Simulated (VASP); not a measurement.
Level of theory: PBEsol GGA, VASP's PBE PAW potentials (set 64) (plane waves; VASP).

VASP input:

KPOINTS:
```
K-points
0
Gamma
5 5 2
```

File POSCAR:
```
SnS2
24.67790
  0.1489531119   0.0000000000   0.0000000000
 -0.0744765559   0.1289971594   0.0000000000
  0.0000000000   0.0000000000   0.5000000000
Sn S
2 4
Cartesian
 -0.0000000745   0.0859981493   0.3125050000
  0.0744766304   0.0429990101   0.0625050000
  0.0744766304   0.0429990101   0.3717000000
 -0.0000000745   0.0859981493   0.1217000000
  0.0000000000   0.0000000000   0.0032950000
  0.0000000000   0.0000000000   0.2532950000
```

### INCAR
```
ALGO  =  Normal
EDIFF  =  1E-6
ENCUT  =  300
GGA  =  PS
ISIF  =  2
ISMEAR  =  0
LASPH  =  .TRUE.
LCHARG  =  .FALSE.
LMAXMIX  =  4
LREAL  =  .FALSE.
LWAVE  =  .FALSE.
NELM  =  100
PREC  =  Accurate
SIGMA  =  0.01
SYSTEM  =  SnS2
```

POTCAR, in this order: Sn_d S (PBE.64 set). Program: vasp_std.

Task: What will the output report for the number of irreducible k-points (NKPTS), largest plane-wave count, number of space-group operations, FFT grid (NGX, NGY, NGZ)?

Result: 
```
Quantity                                      Result
--------------------------------------  ------------
number of irreducible k-points (NKPTS)            10
largest plane-wave count                        1722
number of space-group operations                  12
FFT grid (NGX, NGY, NGZ)                24 × 24 × 70
```

The structure comes from a computed database's SnS2 entry (P6_3mc); how it stands against other phases isn't given here. The cell was not relaxed at this level. The run is one of a series of settings (GGA = PS, POTCAR Sn_d S (PBE.64 set) against the base run), some of them coarse on purpose.
